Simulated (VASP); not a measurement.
Computed with PBE GGA, VASP's PBE PAW potentials (set 64) (plane waves; VASP).

VASP input:

**KPOINTS**
```
K-points
0
Gamma
4 3 1
```

**INCAR**
```
LWAVE=.False.
PREC=Normal
LCHARG=.False.
EDIFF=1E-6
SIGMA=0.05
NELM=100   # most electronic steps
LDIPOL=.True.
LREAL=.False.   # projection in real space or not
DIPOL=0.5 0.5 0.5
LORBIT=11
ALGO=Normal   # blocked Davidson
ISMEAR=0   # Gaussian
LVHAR=.True.
ENCUT=400
GGA=PE
SYSTEM=KBr(110) slab
IDIPOL=3
LMAXMIX=4   # l cut-off of mixed one-centre charges
LASPH=.True.
NELMIN=4
```

File POSCAR:
```
KBr(110) slab
1.0
  4.7413196427   0.0000000000   0.0000000000
  0.0000000000   6.7052381914   0.0000000000
  0.0000000000   0.0000000000  29.4631356198
K Br
6 6
Cart
  0.0000000000   0.0000000000   8.9199707378
  2.3706598213   3.3526190957  11.0801063203
  0.0000000000   0.0000000000  13.5542771910
  2.3706598213   3.3526190957  15.9088584288
  0.0000000000   0.0000000000  18.3830292995
  2.3706598213   3.3526190957  20.5431648820
  2.3706598213   0.0000000000  11.1205033493
  0.0000000000   3.3526190957   8.8238995843
  2.3706598213   0.0000000000  15.9019586103
  0.0000000000   3.3526190957  13.5611770095
  2.3706598213   0.0000000000  20.6392360355
  0.0000000000   3.3526190957  18.3426322705
```

POTCAR, in this order: K_sv Br (PBE.64 set). Program: vasp_std. Read from the step before: WAVECAR.

**Question.** What will the output report for the number of irreducible k-points (NKPTS), largest plane-wave count, number of space-group operations, FFT grid (NGX, NGY, NGZ)?

**Answer.** 
The number of irreducible k-points (NKPTS) comes out as 6 and the largest plane-wave count is 17048. The number of space-group operations comes out as 8 and the FFT grid (NGX, NGY, NGZ) is 24 × 36 × 144.

The cell is a thin slab with vacuum, built from KBr (rock salt): (110) face.
